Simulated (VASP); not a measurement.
The cell holds one LiCl (rock salt) (100) slab, with vacuum along c, ions free to move until forces fall under 0.03 eV/Å, no reconstruction beyond this cell, dipole correction on. Ionisation potential and electron affinity count from the cell's own band edges, surface states included.

```
LiCl
1.0
    3.63632     0.00000     0.00000
    0.00000     3.63632     0.00000
    0.00000     0.00000    25.29243
Li Cl
4 4
Direct
  0.00000   0.50000   0.35277
  0.50000   0.00000   0.44544
  0.00000   0.50000   0.55456
  0.50000   0.00000   0.64723
  0.00000   0.50000   0.44935
  0.50000   0.00000   0.34481
  0.00000   0.50000   0.65519
  0.50000   0.00000   0.55065
```

All values below come from PBE GGA, VASP's PBE PAW potentials (set 64) (plane waves; VASP 6.6.1). Run with 450 eV cut-off, 6×6×1 Γ-centred mesh, Gaussian smearing of 0.050 eV, potentials Li_sv Cl.

Slab and bulk use different k-meshes, so the surface energy is good to a few per cent at best.

Q: Predict its surface energy, ionisation potential, electron affinity.

A: 
```
Item                     Result
--------------------  ---------
surface energy        0.12 J/m²
ionisation potential    7.12 eV
electron affinity       1.24 eV
```

The cell is a thin slab with vacuum, built from LiCl (rock salt): (100) face.
